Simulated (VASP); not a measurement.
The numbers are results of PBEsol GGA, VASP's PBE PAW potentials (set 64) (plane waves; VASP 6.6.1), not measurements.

Input for VASP

### INCAR
```
SYSTEM = ZnS
PREC = Accurate; ENCUT = 500; LREAL = .False.
LASPH = .True.
EDIFF = 1E-6; NELM = 100; ALGO = Normal
LMAXMIX = 4
ISMEAR = 0; SIGMA = 0.05
GGA = PS
IBRION = 2; NSW = 30; ISIF = 3
EDIFFG = -0.01
LWAVE = .False.; LCHARG = .False.
LATTICE_CONSTRAINTS = .FALSE. .FALSE. .TRUE.
```

### KPOINTS
```
Automatic mesh
0
Gamma
6 6 4
0 0 0
```

**POSCAR**
```
ZnS
1
    3.6745260200     0.0000000000     0.0000000000
    0.0000000000     3.6745260200     0.0000000000
    0.0000000000     0.0000000000     5.5534885607
Zn S
2 2
Direct
  0.0000000000   0.0000000000   0.0000000000
  0.5000000000   0.5000000000   0.5000000000
  0.5000000000   0.0000000000   0.2500000000
  0.0000000000   0.5000000000   0.7500000000
```

POTCAR, in this order: Zn S (PBE.64 set). Program: vasp_std.

Output

### OSZICAR
```
       N       E                     dE             d eps       ncg     rms          rms(c)
DAV:   1     0.235612944448E+03    0.23561E+03   -0.17438E+04  1320   0.196E+03
DAV:   2     0.648611922194E+01   -0.22913E+03   -0.22308E+03  1380   0.379E+02
DAV:   3    -0.154561802667E+02   -0.21942E+02   -0.21813E+02  1542   0.119E+02
DAV:   4    -0.159518514208E+02   -0.49567E+00   -0.49518E+00  1536   0.187E+01
DAV:   5    -0.159609257944E+02   -0.90744E-02   -0.90732E-02  1560   0.249E+00    0.108E+01
DAV:   6    -0.151198752615E+02    0.84105E+00   -0.22547E+00  1804   0.483E+01    0.813E+00
DAV:   7    -0.151496501794E+02   -0.29775E-01   -0.19403E+00  1344   0.850E+00    0.349E+00
DAV:   8    -0.151296586846E+02    0.19991E-01   -0.78837E-02  1810   0.378E+00    0.115E+00
DAV:   9    -0.151287109132E+02    0.94777E-03   -0.23015E-02  1798   0.234E+00    0.259E-01
DAV:  10    -0.151288054343E+02   -0.94521E-04   -0.97690E-04  1580   0.396E-01    0.179E-01
DAV:  11    -0.151289073180E+02   -0.10188E-03   -0.18769E-04  1452   0.179E-01    0.895E-02
DAV:  12    -0.151289055023E+02    0.18157E-05   -0.41190E-05  1596   0.101E-01    0.151E-02
DAV:  13    -0.151289070655E+02   -0.15632E-05   -0.39618E-06  1334   0.161E-02    0.475E-03
DAV:  14    -0.151289069102E+02    0.15524E-06   -0.43569E-07   798   0.108E-02
   1 F= -.15128907E+02 E0= -.15128907E+02  d E =-.151289E+02
```

File OUTCAR:
```
------------------------ aborting loop because EDIFF is reached ----------------------------------------
  FORCE on cell =-STRESS in cart. coord.  units (eV):
  Direction    XX          YY          ZZ          XY          YZ          ZX
  --------------------------------------------------------------------------------------
  Total        1.4937215      1.4937215      0.0179448      0.0000000      0.0000000      0.0000000
  in kB       31.9162368     31.9162368      0.3834248      0.0000000      0.0000000      0.0000000
  external PRESSURE =      21.4052995 kB  Pullay stress =       0.0000000 kB
  volume of cell :       74.98
      direct lattice vectors                 reciprocal lattice vectors
     3.674526020  0.000000000  0.000000000     0.272143943  0.000000000  0.000000000
     0.000000000  3.674526020  0.000000000     0.000000000  0.272143943  0.000000000
     0.000000000  0.000000000  5.553488561     0.000000000  0.000000000  0.180066996
  FREE ENERGIE OF THE ION-ELECTRON SYSTEM (eV)
  ---------------------------------------------------
  free  energy   TOTEN  =       -15.1289069102 eV

  energy  without entropy=      -15.1289069102  energy(sigma->0) =      -15.12890691

 reached required accuracy - stopping structural energy minimisation
```
(Selected blocks of OUTCAR.)

The compound is ZnS in the zinc blende structure. This cell is a film held at an in-plane strain of -3 % and -3 %.
